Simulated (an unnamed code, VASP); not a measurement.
**Pt (Pt wire of staggered 4-rings) in two plane-wave programs**

One calculation is typed for both programs; each brings its own data sets. How far apart do they land? The structure shown is the end of the unnamed-code relaxation below.

Main program and level: unnamed code; plane waves, with VASP 6.6.1 beside it; PBE.

**1. Starting point**

The cell holds 8 atoms: 8 Pt. Cell: a = 10.691 Å, b = 10.691 Å, c = 4.519 Å, α = 90.0°, β = 90.0°, γ = 90.0°. Vacuum lies along a and b. The structure's axis is c.

**2. The unnamed code: relaxation, PBE**

The unnamed code runs on its default PAW (the set named soft_2) files.

This run makes the geometry at which the two programs are then compared.

input.yaml reads:

```yaml
crystal:
  lattice:
    - [10.691, 0.0, 0.0]
    - [0.0, 10.691, 0.0]
    - [0.0, 0.0, 4.6038308309]
  atoms:
    - { symbol: Pt, position: [0.318024507, 0.499981293, 0.0], spin: 0.48 }
    - { symbol: Pt, position: [0.499981293, 0.681938079, 0.0], spin: 0.48 }
    - { symbol: Pt, position: [0.499981293, 0.318024507, 0.0], spin: 0.48 }
    - { symbol: Pt, position: [0.681938079, 0.499981293, 0.0], spin: 0.48 }
    - { symbol: Pt, position: [0.371318415, 0.62864417, 0.5], spin: 0.48 }
    - { symbol: Pt, position: [0.371318415, 0.371318415, 0.5], spin: 0.48 }
    - { symbol: Pt, position: [0.62864417, 0.62864417, 0.5], spin: 0.48 }
    - { symbol: Pt, position: [0.62864417, 0.371318415, 0.5], spin: 0.48 }
magnetization:
  spin_polarized: true
kpoints:
  mp_grid: { grid: [1, 1, 18] }
scf:
  occupations: { method: fermi_dirac, width: 0.05 }
hamiltonian:
  xc: pbe
relax:
  cell: { fix: [a, b, alpha, beta, gamma] }
  max_steps: 60
```

On the command line:

```
$ dft run input.yaml --threads 8 --pin off --max-ram 16384MiB --backend cpu --events-out ev --progress --plain --runs-dir out
```

Numbers of over 12 decimals in the logs are rounded to 6 here.

Output:

```text
Engine: dft, aarch64-unknown-linux-gnu
Pseudopotentials: kind: paw
Pseudopotential: Pt, paw, valence charge 18, recommended cutoff 420 eV (normal), Pt.paw
Functional definition: PBE
  parameter kappa = 0.804
  parameter beta = 0.066725
  exchange = pbe_x(kappa = kappa, mu = beta*pi^2/3)
  correlation = pbe_c(beta = beta)
Crystal: 8 atoms, lattice volume = 526.206 Å³
Basis set: ecut = 420 eV, 10323 PW (Γ), exchange–correlation on 144×144×64 points (8 copies of the dense FFT grid, shifted against one another)
Bands: 89, of which v1, the nominal top of the filled ones, is band 72 counted from 1 (71 counted from 0)
Symmetry: 16 space group operations
Space group: P4/mmm (ITA 123), of the structure as read, at distance tolerance 8.1e-5 Å
Magnetic group: BNS 123.339 (UNI 999), of the structure as read, at distance tolerance 8.1e-5 Å
k-points: 10 of 18
Non-local potential: Pt, projectors of the file, l = 0: 3, l = 1: 2, l = 2: 2, l = 3: 1
PAW form: soft (Blöchl's): semilocal exchange-correlation on the pseudo side does not see the compensation charge
PAW one-centre angular grid: Pt, 590 points (default); XC on 64 Gauss nodes
Initial density: superposition of atomic densities (neutral atoms: chi_scale 0, normalization atom)
Starting moments: Σ|m| = 3.84 μB on 8 of 8 sites
Initial wavefunctions: pseudopotential atomic-orbital guess
Functional: x = pbe(κ = 0.804, μ = 0.219515), c = pbe(β = 0.066725)
SCF iter   1: F=—  HF=-100173.302977 eV  |F-HF|=—  |Δ(HF+E_count)|=         —  Δρ=1.95e-2 (↑1.48e-2 ↓1.95e-2)  dr2=5.99e0  dr2_m=1.18e-1  M=3.737 μB ∫|m|=3.741 μB  β_m=0.30  ethr=3.10e-3  ⟨swp⟩=6.5  Hψ=6569  notcnv=0  defer=31
Mixer restart at iter 1: flushing history
preconditioner: auto → LDOS  [metal: Δε(μ)=0.010 eV  Ē_g=5.963 eV  σ=0.050 eV  W_gap=0.05  n_scr=94 (ndim 8)  ℏωp=14.5 eV  f_vac=0.619  D(μ)=20.39/eV (n_scr^D=158)]
spin=Collinear: LDOS preconditioning applied to the charge; magnetization (m = ρ↑ − ρ↓) channel mixes plain (no charge-response kernel on spin).
SCF iter   2: F=—  HF=-100172.445132 eV  |F-HF|=—  |Δ(HF+E_count)|=   8.58e-1  Δρ=1.23e-2 (↑8.24e-3 ↓1.23e-2)  dr2=1.26e0  dr2_m=7.64e-2  M=3.871 μB ∫|m|=3.882 μB  β_m=0.41  ethr=3.10e-3  ⟨swp⟩=2.0  Hψ=3006  notcnv=0  defer=140
SCF iter   3: F=—  HF=-100172.772527 eV  |F-HF|=—  |Δ(HF+E_count)|=   3.27e-1  Δρ=5.59e-3 (↑3.49e-3 ↓5.59e-3)  dr2=1.15e-1  dr2_m=3.41e-2  M=4.098 μB ∫|m|=4.131 μB  β_m=0.55  ethr=8.76e-4  ⟨swp⟩=2.0  Hψ=2756  notcnv=0  defer=140
SCF iter   4: F=—  HF=-100172.979933 eV  |F-HF|=—  |Δ(HF+E_count)|=         —  Δρ=4.39e-3 (↑3.75e-3 ↓4.39e-3)  dr2=7.08e-3  dr2_m=7.68e-2  M=5.125 μB ∫|m|=5.185 μB  β_m=0.55  ethr=7.97e-5  ⟨swp⟩=2.0  Hψ=3017  notcnv=0  defer=140
SCF iter   5: F=—  HF=-100173.000645 eV  |F-HF|=—  |Δ(HF+E_count)|=   2.07e-2  Δρ=2.36e-3 (↑2.27e-3 ↓2.36e-3)  dr2=4.95e-4  dr2_m=2.56e-2  M=5.307 μB ∫|m|=5.392 μB  β_m=0.77  ethr=4.92e-6  ⟨swp⟩=2.0  Hψ=3286  notcnv=0  defer=140
SCF iter   6: F=—  HF=-100173.005374 eV  |F-HF|=—  |Δ(HF+E_count)|=   4.73e-3  Δρ=3.76e-4 (↑1.42e-4 ↓3.76e-4)  dr2=1.05e-3  dr2_m=2.17e-4  M=5.444 μB ∫|m|=5.568 μB  β_m=0.74  ethr=3.44e-7  ⟨swp⟩=3.0  Hψ=4172  notcnv=0  defer=140
SCF iter   7: F=—  HF=-100173.005458 eV  |F-HF|=—  |Δ(HF+E_count)|=   8.45e-5  Δρ=7.63e-5 (↑6.44e-5 ↓7.63e-5)  dr2=6.86e-6  dr2_m=2.18e-5  M=5.440 μB ∫|m|=5.563 μB  β_m=0.87  ethr=3.44e-7  ⟨swp⟩=3.0  Hψ=3940  notcnv=0  defer=140
SCF iter   8: F=—  HF=-100173.005448 eV  |F-HF|=—  |Δ(HF+E_count)|=   9.95e-6  Δρ=2.47e-5 (↑9.71e-6 ↓2.47e-5)  dr2=2.50e-6  dr2_m=8.10e-7  M=5.443 μB ∫|m|=5.569 μB  β_m=0.85  ethr=4.77e-9  ⟨swp⟩=3.0  Hψ=3882  notcnv=0  defer=140
SCF iter   9: F=—  HF=-100173.005449 eV  |F-HF|=—  |Δ(HF+E_count)|=   1.11e-6  Δρ=4.76e-6 (↑4.06e-6 ↓4.76e-6)  dr2=1.83e-7  dr2_m=5.73e-8  M=5.443 μB ∫|m|=5.570 μB  β_m=0.84  ethr=1.74e-9  ⟨swp⟩=2.4  Hψ=3248  notcnv=0  defer=140
SCF iter  10: F=—  HF=-100173.005449 eV  |F-HF|=—  |Δ(HF+E_count)|=   1.17e-7  Δρ=2.23e-6 (↑1.16e-6 ↓2.23e-6)  dr2=1.63e-8  dr2_m=1.13e-8  M=5.443 μB ∫|m|=5.570 μB  β_m=0.90  ethr=1.27e-10  ⟨swp⟩=2.5  Hψ=3284  notcnv=0  defer=140
SCF iter  11: F=-100173.005449 eV  HF=-100173.005449 eV  |F-HF|=7.07e-9  |Δ(HF+E_count)|=   2.18e-8  Δρ=9.12e-7 (↑5.48e-7 ↓9.12e-7)  dr2=1.01e-8  dr2_m=1.13e-9  M=5.443 μB ∫|m|=5.570 μB  ethr=1.13e-11  ⟨swp⟩=1.9  Hψ=5923  notcnv=0
SCF 1 converged in 11 iterations: F = -100173.005449 eV  dr2 = 1.01e-8
  greatest PAW one-centre occupation: 1.000 electrons in one spin orbital (limit 2), on the Pt atom at site 7 (counted from 0), in its partial waves of l = 0
relax step   1: F+E_penalty+E_count = -100173.00544939 eV  Δ(F+E_penalty+E_count) = +0.000e0 eV  max|allowed force component| = 1.255e0 eV/Å  Δτ_max = 0.0000 Å  P = -3.208 GPa  Ω = 526.206 Å³  fix = [a, b, alpha, beta, gamma]  reactions: a -2.894, b -2.894 GPa  (11 SCF iters, dr2 threshold 1.00e-7 eV, accepted)
[...]
relax step   4: F+E_penalty+E_count = -100173.57394208 eV  Δ(F+E_penalty+E_count) = -4.237e-2 eV  max|allowed force component| = 4.187e-2 eV/Å  Δτ_max = 0.0209 Å  P = -0.050 GPa  Ω = 516.707 Å³  energy of the carried Pulay correction = +1.035e-3 eV  fix = [a, b, alpha, beta, gamma]  reactions: a -0.039, b -0.039 GPa  (7 SCF iters, dr2 threshold 8.00e-7 eV, accepted)
[...]
relax step   5: F+E_penalty+E_count = -100173.57433823 eV  Δ(F+E_penalty+E_count) = -3.962e-4 eV  max|allowed force component| = 6.789e-3 eV/Å  Δτ_max = 0.0028 Å  P = +0.061 GPa  Ω = 516.552 Å³  energy of the carried Pulay correction = +1.052e-3 eV  fix = [a, b, alpha, beta, gamma]  reactions: a +0.072, b +0.072 GPa  (6 SCF iters, dr2 threshold 1.10e-7 eV, accepted)
[...]
relax step   6: F+E_penalty+E_count = -100173.57296243 eV  Δ(F+E_penalty+E_count) = +1.376e-3 eV  max|allowed force component| = 6.941e-3 eV/Å  Δτ_max = 0.0000 Å  P = +0.065 GPa  Ω = 516.552 Å³  fix = [a, b, alpha, beta, gamma]  reactions: a +0.074, b +0.074 GPa  stress off target by 4.88e-2 GPa on what of the cell is left free  SCF on the basis re-selected at this cell (its energy is not comparable with the rows above)  (7 SCF iters)
basis re-selected at this cell: Δ(F+E_penalty+E_count) = +1.376e-3 eV, ΔP = +0.004 GPa vs the last step (what re-selecting the basis moved, of the pressure what is left beyond the Pulay correction that the steps carried, after the strain that the cell walked since its last selection, with what the two solves' SCF thresholds leave and, on support functions, any second-order correction that the steps lacked; it is no m [...]
SCF converged after 7 iterations
Magnetization: 5.2575 μB (74.6287 up, 69.3713 down)
Absolute magnetization: 5.3605 μB (∫|ρ↑−ρ↓|, with the PAW one-centre terms)
Spin contamination: 0.0177 ħ² per cell (⟨S²⟩ above its minimum at these occupations)
Per-site moments (μB) at R_I (Å): [(0.564077, 1.086204), (0.564077, 1.086204), (0.564077, 1.086204), (0.564077, 1.086204), (0.564060, 1.086973), (0.564060, 1.086973), (0.564060, 1.086973), (0.564060, 1.086973)]
Free energy (F): -100173.572962 eV
Harris-Foulkes:  -100173.572962 eV  (|F-HF|=2.91e-11)
Internal energy: -100173.489694 eV  (E = F + TS)
E sigma→0 (E₀):  -100173.531328 eV
Entropy (-TS):   -0.083268 eV (-10.409 meV/atom)
Fermi energy:    1.273327 eV
--- Per-component energies (eV) ---
  E_band       = -4090.573051
  E_kinetic    = 5096.423590
  E_local      = -65561.379604  (includes V_loc(G=0)·N_el)
  E_nonlocal   = 1609.215711
  E_hartree    = 29743.953753
  E_xc         = -2081.685090
  E_vxc        = -2404.466614  (∫ρ·V_xc dr)
  E_paw        = -75637.568691  (= ΣΔE_a)
  E_vpaw       = -2318.274498  (= ΣTr[D̂ρ^β])
  E_aug_tail   = 0.001535  (compensation charges beyond the density's cutoff)
  E_ewald      = 6657.549102
  E_smearing   = -0.083268  (= −TS)
  E_closure    = 0.000000  (closes the sum)
  Σ components = -100173.572962   (vs F -100173.572962, Δ=0.00e0)
--- Forces (eV/Å), atoms counted from 1 ---
  atom   1  Pt    -0.00694092    -0.00000000    -0.00000000
  atom   2  Pt     0.00000000     0.00694092     0.00000000
  atom   3  Pt    -0.00000000    -0.00694092    -0.00000000
  atom   4  Pt     0.00694092     0.00000000     0.00000000
  atom   5  Pt    -0.00534417     0.00534417    -0.00000000
  atom   6  Pt    -0.00534417    -0.00534417    -0.00000000
  atom   7  Pt     0.00534417     0.00534417     0.00000000
  atom   8  Pt     0.00534417    -0.00534417     0.00000000
  max |Σ_I F_I| component: 5.20e-18 eV/Å
--- Stress (GPa, compression-positive) ---
        0.073789       0.000000      -0.000000
        0.000000       0.073789       0.000000
       -0.000000       0.000000       0.048831
  P = ⅓ Tr σ = 0.0655 GPa (0.655 kbar)
--- Relaxed structure (5 steps of the walk, 4 accepted, 1 SCFs on fresh bases) ---
  F+E_penalty+E_count = -100173.57296243 eV   max|allowed force component| = 6.941e-3 eV/Å   (the final SCF, on the basis selected at the relaxed cell)
  cell:  # Å, volume = 516.5520 Å³
    - [10.691, 0, 0]
    - [0, 10.691, 0]
    - [0, 0, 4.519365]
  atoms:
    - { symbol: Pt, position: [0.325819, 0.49998129275, 0] }
    - { symbol: Pt, position: [0.49998129275, 0.674144, 0] }
    - { symbol: Pt, position: [0.49998129275, 0.325819, 0] }
    - { symbol: Pt, position: [0.674144, 0.49998129275, 0] }
    - { symbol: Pt, position: [0.376743, 0.623220, 0.500000] }
    - { symbol: Pt, position: [0.376743, 0.376743, 0.500000] }
    - { symbol: Pt, position: [0.623220, 0.623220, 0.500000] }
    - { symbol: Pt, position: [0.623220, 0.376743, 0.500000] }
```

The job ended after 1.8 min (8 threads of Arm Neoverse N1, shared host; peak memory 2.2 GiB).

(Part 1 of 2 ends here.)

[Lines on the potential files, build, host, timing and source positions are cut from VASP's logs without a mark.]

[Logs are printed without paths, hosts, clocks, repeated set-up lines and the standing remarks that a program may print on its own settings, such as how far it seeks lower states.]

[Hosts, paths, dates, database ids (printed as entryN), source tags and the programs' standing remarks are cut or masked in the printed files.]

[VASP runs that did not converge can be left out without a line of their own.]
